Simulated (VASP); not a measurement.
# Al32HO48F in VASP: further runs

One slab, Al32HO48F, is run at these levels: PBE+D3(BJ), PBE; tasks: relaxation of the atoms, single point.

Program: VASP 6.6.1. These are calculated values, not measurements. Logs are shortened: lines on timing, memory, paths and dates and some standing lists are left out, and cuts for length are marked.

### 1 The structure

The cell holds a slab with vacuum, 82 atoms: a = 9.518 Å, b = 9.518 Å, c = 23.672 Å, α = 90.00°, β = 90.00°, γ = 120.00°.

The cell was built by a generator and needn't be a form met in nature.

### 2 Relaxation of the atoms, PBE+D3(BJ)

INCAR reads:

```
PREC     = Accurate       # precision mode
ENCUT    = 400            # plane-wave cutoff, eV
EDIFF    = 1E-6           # SCF threshold, eV
ISMEAR   = 0              # smearing method
SIGMA    = 0.05           # smearing width, eV
LREAL    = Auto         
LASPH    = T              # aspherical terms in the spheres
NELM     = 80             # most SCF steps
ALGO     = Fast           # electronic algorithm
ISIF     = 2              # what is computed and relaxed
LWAVE    = F              # write WAVECAR
LCHARG   = F              # write CHGCAR
GGA      = PE             # functional
IVDW     = 12             # dispersion correction
IBRION   = 2              # ionic algorithm
NSW      = 120            # ionic steps
EDIFFG   = -0.03          # ionic threshold
ISYM     = 0            
LUSENCCL = F
```

KPOINTS reads:

```
regular mesh
0
Gamma
  1 1 1
```

POSCAR reads:

```
Al32HO48F
1.0
    9.5180000000      0.0000000000      0.0000000000
   -4.7590000000      8.2428297932      0.0000000000
    0.0000000000      0.0000000000     23.6715122133
Al O F H
32 48 1 1
Selective dynamics
Direct
    0.0000000000      0.0000000000      0.1970793680  F F F
    0.3333333333      0.1666666667      0.3800137447  T T T
    0.3333333333      0.1666666667      0.2678822892  T T T
    0.1666666667      0.3333333333      0.4508166659  T T T
    0.0000000000      0.0000000000      0.3593494775  T T T
    0.3333333333      0.1666666667      0.1056121796  F F F
    0.1666666667      0.3333333333      0.1764151008  F F F
    0.1666666667      0.3333333333      0.2885465564  T T T
    0.0000000000      0.5000000000      0.1970793680  F F F
    0.3333333333      0.6666666667      0.3800137447  T T T
    0.3333333333      0.6666666667      0.2678822892  T T T
    0.1666666667      0.8333333333      0.4508166659  T T T
    0.0000000000      0.5000000000      0.3593494775  T T T
    0.3333333333      0.6666666667      0.1056121796  F F F
    0.1666666667      0.8333333333      0.1764151008  F F F
    0.1666666667      0.8333333333      0.2885465564  T T T
    0.5000000000      0.0000000000      0.1970793680  F F F
    0.8333333333      0.1666666667      0.3800137447  T T T
    0.8333333333      0.1666666667      0.2678822892  T T T
    0.6666666667      0.3333333333      0.4508166659  T T T
    0.5000000000      0.0000000000      0.3593494775  T T T
    0.8333333333      0.1666666667      0.1056121796  F F F
    0.6666666667      0.3333333333      0.1764151008  F F F
    0.6666666667      0.3333333333      0.2885465564  T T T
    0.5000000000      0.5000000000      0.1970793680  F F F
    0.8333333333      0.6666666667      0.3800137447  T T T
    0.8333333333      0.6666666667      0.2678822892  T T T
    0.6666666667      0.8333333333      0.4508166659  T T T
    0.5000000000      0.5000000000      0.3593494775  T T T
    0.8333333333      0.6666666667      0.1056121796  F F F
    0.6666666667      0.8333333333      0.1764151008  F F F
    0.6666666667      0.8333333333      0.2885465564  T T T
    0.1531200000      0.0000000000      0.1410136402  F F F
    0.0000000000      0.1531200000      0.1410136402  F F F
    0.3468800000      0.3468800000      0.1410136402  F F F
    0.4864533333      0.1666666667      0.3239480170  T T T
    0.3333333333      0.3197866667      0.3239480170  T T T
    0.1802133333      0.0135466667      0.3239480170  T T T
    0.3468800000      0.0000000000      0.4154152053  T T T
    0.0000000000      0.3468800000      0.4154152053  T T T
    0.1531200000      0.1531200000      0.4154152053  T T T
    0.0135466667      0.3333333333      0.2324808286  T T T
    0.1666666667      0.1802133333      0.2324808286  T T T
    0.3197866667      0.4864533333      0.2324808286  T T T
    0.1531200000      0.5000000000      0.1410136402  F F F
    0.0000000000      0.6531200000      0.1410136402  F F F
    0.3468800000      0.8468800000      0.1410136402  F F F
    0.4864533333      0.6666666667      0.3239480170  T T T
    0.3333333333      0.8197866667      0.3239480170  T T T
    0.1802133333      0.5135466667      0.3239480170  T T T
    0.3468800000      0.5000000000      0.4154152053  T T T
    0.0000000000      0.8468800000      0.4154152053  T T T
    0.1531200000      0.6531200000      0.4154152053  T T T
    0.0135466667      0.8333333333      0.2324808286  T T T
    0.1666666667      0.6802133333      0.2324808286  T T T
    0.3197866667      0.9864533333      0.2324808286  T T T
    0.6531200000      0.0000000000      0.1410136402  F F F
    0.5000000000      0.1531200000      0.1410136402  F F F
    0.8468800000      0.3468800000      0.1410136402  F F F
    0.9864533333      0.1666666667      0.3239480170  T T T
    0.8333333333      0.3197866667      0.3239480170  T T T
    0.6802133333      0.0135466667      0.3239480170  T T T
    0.8468800000      0.0000000000      0.4154152053  T T T
    0.5000000000      0.3468800000      0.4154152053  T T T
    0.6531200000      0.1531200000      0.4154152053  T T T
    0.5135466667      0.3333333333      0.2324808286  T T T
    0.6666666667      0.1802133333      0.2324808286  T T T
    0.8197866667      0.4864533333      0.2324808286  T T T
    0.6531200000      0.5000000000      0.1410136402  F F F
    0.5000000000      0.6531200000      0.1410136402  F F F
    0.8468800000      0.8468800000      0.1410136402  F F F
    0.9864533333      0.6666666667      0.3239480170  T T T
    0.8333333333      0.8197866667      0.3239480170  T T T
    0.6802133333      0.5135466667      0.3239480170  T T T
    0.8468800000      0.5000000000      0.4154152053  T T T
    0.5000000000      0.8468800000      0.4154152053  T T T
    0.6531200000      0.6531200000      0.4154152053  T T T
    0.5135466667      0.8333333333      0.2324808286  T T T
    0.6666666667      0.6802133333      0.2324808286  T T T
    0.8197866667      0.9864533333      0.2324808286  T T T
    0.6666666667      0.8333333333      0.5207488268  T T T
    0.6531200000      0.6531200000      0.4563927310  T T T
```

Potentials or basis: VASP PAW PBE potentials, release 64 (Al, O, F, H).

Command:

```bash
$ cat potpaw_PBE.64/Al/POTCAR potpaw_PBE.64/O/POTCAR potpaw_PBE.64/F/POTCAR potpaw_PBE.64/H/POTCAR > POTCAR
$ mpirun -np 1 vasp_gam > vasp.out
```

OUTCAR:

```text
PREC = Accurate
   ENCUT = 400
   EDIFF = 1E-6
   ISMEAR = 0
   LREAL = Auto
   LASPH = T
   NELM = 80
   ISIF = 2
   GGA = PE
   IVDW = 12
   IBRION = 2
   NSW = 120
   EDIFFG = -0.03
   ISYM = 0
 IVDW          = 12

 ion  position               nearest neighbor table
   1  0.000  0.000  0.197-  80 1.85  43 1.85  54 1.85  71 1.97  34 1.97  33 1.97   7 2.79  31 2.79
                            15 2.79  27 3.22   3 3.22  19 3.22
   2  0.333  0.167  0.380-  41 1.85  64 1.85  39 1.85  37 1.97  38 1.97  36 1.97   3 2.65  29 2.79
                             5 2.79  21 2.79   4 3.22  12 3.22  20 3.22
   3  0.333  0.167  0.268-  43 1.85  66 1.85  56 1.85  37 1.97  38 1.97  36 1.97   2 2.65   8 2.79
                            16 2.79  24 2.79  25 3.22   1 3.22  17 3.22
   4  0.167  0.333  0.451-  41 1.85  51 1.85  40 1.85   2 3.22  10 3.22  18 3.22
   5  0.000  0.000  0.359-  38 1.85  73 1.85  60 1.85  41 1.97  52 1.97  63 1.97  26 2.79   2 2.79
                            18 2.79   8 3.22  32 3.22  16 3.22
   6  0.333  0.167  0.106-  35 1.85  33 1.85  58 1.85   7 3.22  15 3.22  23 3.22
   7  0.167  0.333  0.176-  35 1.85  34 1.85  45 1.85  43 1.97  44 1.97  42 1.97   8 2.65   1 2.79
                            25 2.79   9 2.79   6 3.22  14 3.22  22 3.22
   8  0.167  0.333  0.289-  37 1.85  60 1.85  50 1.85  43 1.97  44 1.97  42 1.97   7 2.65   3 2.79
                            11 2.79  19 2.79   5 3.22  29 3.22  13 3.22
   9  0.000  0.500  0.197-  68 1.85  55 1.85  42 1.85  59 1.97  46 1.97  45 1.97  15 2.79  23 2.79
                             7 2.79  19 3.22  11 3.22  27 3.22
  10  0.333  0.667  0.380-  53 1.85  76 1.85  51 1.85  49 1.97  50 1.97  48 1.97  11 2.65  21 2.79
[... 73 lines left out ...]
  66  0.514  0.333  0.232-   3 1.85  25 1.85  24 1.97  23 1.97
  67  0.667  0.180  0.232-  19 1.85  17 1.85  24 1.97  23 1.97
  68  0.820  0.486  0.232-   9 1.85  27 1.85  24 1.97  23 1.97
  69  0.653  0.500  0.141-  30 1.85  23 1.85  25 1.97
  70  0.500  0.653  0.141-  31 1.85  14 1.85  25 1.97
  71  0.847  0.847  0.141-  30 1.85  31 1.85   1 1.97
  72  0.986  0.667  0.324-  13 1.85  16 1.85  26 1.97  27 1.97
  73  0.833  0.820  0.324-   5 1.85  32 1.85  26 1.97  27 1.97
  74  0.680  0.514  0.324-  29 1.85  24 1.85  26 1.97  27 1.97
  75  0.847  0.500  0.415-  20 1.85  26 1.85  13 1.97
  76  0.500  0.847  0.415-  10 1.85  28 1.85  21 1.97
  77  0.653  0.653  0.415-  82 0.97  28 1.85  26 1.85  29 1.97
  78  0.514  0.833  0.232-  11 1.85  17 1.85  32 1.97  31 1.97
  79  0.667  0.680  0.232-  27 1.85  25 1.85  32 1.97  31 1.97
  80  0.820  0.986  0.232-   1 1.85  19 1.85  32 1.97  31 1.97
  81  0.667  0.833  0.521-  28 1.66
  82  0.653  0.653  0.456-  77 0.97  28 1.66

IMPORTANT INFORMATION: All symmetrisations will be switched off!
NOSYMM: (Re-)initialisation of all symmetry stuff for point group C_1.

----------------------------------------------------------------------------------------

                                     Primitive cell

  volume of cell :    1857.1545

  direct lattice vectors                    reciprocal lattice vectors
     9.518000000  0.000000000  0.000000000     0.105064089  0.060658780 -0.000000000
    -4.759000000  8.242829793  0.000000000     0.000000000  0.121317560  0.000000000
     0.000000000  0.000000000 23.671512213     0.000000000 -0.000000000  0.042244872

  length of vectors
     9.518000000  9.518000000 23.671512213     0.121317560  0.121317560  0.042244872

  position of ions in fractional coordinates (direct lattice)
     0.000000000  0.000000000  0.197079368
     0.333333333  0.166666667  0.380013745
     0.333333333  0.166666667  0.267882289
     0.166666667  0.333333333  0.450816666
     0.000000000  0.000000000  0.359349477
     0.333333333  0.166666667  0.105612180
[... 74 lines left out ...]
     0.666666667  0.833333333  0.520748827
     0.653120000  0.653120000  0.456392731

  ion indices of the primitive-cell ions
   primitive index   ion index
                 1           1
                 2           2
[... 13 lines left out ...]
   EFERMI =   0.00;   METHOD = LEGACY
   ISMEAR =     0;   SIGMA  =   0.05  broadening in eV -4-tet -1-fermi 0-gaus
   EFERMI_NEDOS =   21; number of points for ismear=-14 and -15
   IALGO  =     68    algorithm
   IMIX   =      4    mixing-type and parameters
     AMIX     =   0.40;   BMIX     =  1.00
     AMIX_MAG =   1.60;   BMIX_MAG =  1.00
  volume/ion in A,a.u.               =      22.65       152.84
  Fermi-wavevector in a.u.,A,eV,Ry     =   0.974737  1.841986 12.927065  0.950112
  Thomas-Fermi vector in A             =   2.105221
   LORBIT       =      0    0 simple, 1 ext, 2 COOP (PROOUT), +10 PAW based schemes
   GGA     = PE    functional components
   LHFCALC =     F    Hartree Fock is set to
   AEXX    =    0.0000 exact exchange contribution
   IVDW    =    12    specifies the selected vdW correction
   LEPSILON=     F    determine dielectric tensor
   LRPA    =     F    only Hartree local field effects (RPA)
 conjugate gradient relaxation of ions
 non-spin polarized calculation
 RMM-DIIS sequential band-by-band and
 Gauss-broadening in eV      SIGMA  =   0.05
  energy-cutoff  :      400.00
  volume of cell :     1857.15
 maximum number of plane-waves:     16839
 NGX is ok and might be reduce to    64
   NGX = 31   NGY = 31   NGZ = 77

--------------------------------------- Ionic step        1  -------------------------------------------

 number of electron     391.9999984 magnetization

 Free energy of the ion-electron system (eV)
  ---------------------------------------------------
  ext. energy  EPLUGINS =         0.00000000
  ---------------------------------------------------
  free energy    TOTEN  =      -575.09888472 eV

  energy without entropy =     -575.09783066  energy(sigma->0) =     -575.09835769

------------------------ aborting loop because EDIFF is reached ----------------------------------------

 Edisp (eV)  -14.31283

 E8    (eV) :    -5.5510
[... 345 lines left out ...]
  FREE ENERGIE OF THE ION-ELECTRON SYSTEM (eV)
  ---------------------------------------------------
  free  energy   TOTEN  =      -595.1855490674 eV

  energy  without entropy=     -595.1855490668  energy(sigma->0) =     -595.18554907

 E-fermi :   0.1235     XC(G=0):  -5.1546

 val. band max:       -0.1039157758   @ k =   0.0000   0.0000   0.0000
 cond. band min:       0.3501539993   @ k =   0.0000   0.0000   0.0000
 fundamental gap:      0.4540697751
 Fermi energy:         0.1235015799

 k-point     1 :       0.0000    0.0000    0.0000
  band No.  band energies     occupation
      1     -22.6000      2.00000
      2     -20.6398      2.00000
      3     -19.7461      2.00000
      4     -19.1109      2.00000
      5     -18.9646      2.00000
      6     -18.8912      2.00000
[... 200 lines left out ...]
    207       4.0703      0.00000
    208       4.4977      0.00000
 [bands above 208 left out]

[... ionic steps 4 to 47 ...]

--------------------------------------- Ionic step       48  -------------------------------------------

 number of electron     391.9999964 magnetization

------------------------ aborting loop because EDIFF is reached ----------------------------------------
[... 235 lines left out ...]
--------------------------------------- Ionic step       50  -------------------------------------------

 number of electron     391.9999963 magnetization

 Free energy of the ion-electron system (eV)
  ---------------------------------------------------
  ext. energy  EPLUGINS =         0.00000000
  ---------------------------------------------------
  free energy    TOTEN  =      -584.13352230 eV

  energy without entropy =     -584.13352230  energy(sigma->0) =     -584.13352230

 E-fermi :  -0.3555     XC(G=0):  -5.1222

 val. band max:       -0.6029328278   @ k =   0.0000   0.0000   0.0000
 cond. band min:      -0.1017489486   @ k =   0.0000   0.0000   0.0000
 fundamental gap:      0.5011838793
 Fermi energy:        -0.3555404823

 k-point     1 :       0.0000    0.0000    0.0000
  band No.  band energies     occupation
      1     -22.0532      2.00000
      2     -20.7649      2.00000
      3     -20.1928      2.00000
      4     -19.4999      2.00000
      5     -19.4107      2.00000
      6     -19.3579      2.00000
[... 200 lines left out ...]
    207       4.7368      0.00000
    208       5.2108      0.00000
 [bands above 208 left out]

------------------------ aborting loop because EDIFF is reached ----------------------------------------

 Edisp (eV)  -14.46739

 E8    (eV) :    -5.6198
[... 105 lines left out ...]
  FREE ENERGIE OF THE ION-ELECTRON SYSTEM (eV)
  ---------------------------------------------------
  free  energy   TOTEN  =      -598.6009077386 eV

  energy  without entropy=     -598.6009077386  energy(sigma->0) =     -598.60090774

 reached required accuracy - stopping structural energy minimisation
```

Run time: 61 min. Hardware: 1 × NVIDIA H100 80GB with 1 thread of AMD EPYC 7R13 (Zen 3), shared host; peak memory 1.9 GiB.

What came out:

```yaml
Free_energy: -598.6009 eV
Energy_gained_by_relaxing: 112.1 meV/atom
Ionic_steps: 50
Band_gap_on_the_k_mesh: 0.50 eV, direct
Dispersion_energy_per_atom: -0.176 eV
```

The path:
```
step  energy change (eV)  largest force (eV/Å)  pressure (GPa)
   1              0.0000                8.1579           -3.64
   3             -5.7738                6.5555           -2.74
   5             -7.7776                6.5401           -2.34
   7             -8.6445                6.5416           -2.43
   9             -8.8944                6.5424           -2.46
  11             -9.0195                6.5374           -2.33
  13             -9.0662                6.5343           -2.25
  15             -9.0998                6.5353           -2.21
  17             -9.1234                6.5385           -2.17
  19             -9.1389                6.5391           -2.17
  21             -9.1516                6.5365           -2.16
  23             -9.1604                6.5356           -2.16
  25             -9.1669                6.5373           -2.15
  27             -9.1714                6.5364           -2.14
  29             -9.1753                6.5347           -2.14
  31             -9.1780                6.5342           -2.13
  33             -9.1808                6.5343           -2.13
  35             -9.1830                6.5344           -2.13
  37             -9.1842                6.5345           -2.12
  39             -9.1854                6.5349           -2.12
  41             -9.1864                6.5353           -2.12
  43             -9.1873                6.5355           -2.12
  45             -9.1879                6.5352           -2.12
  47             -9.1885                6.5348           -2.12
  49             -9.1888                6.5345           -2.12
  50             -9.1892                6.5342           -2.12
```

Caveat: the cutoff is under 1.25 times the usual one of these potentials, so pressure, stress and relaxed cells hold a basis-set (Pulay) error. PBE gaps usually lie below the measured ones, often by a third to a half.

(Part 1 of 2 ends here.)
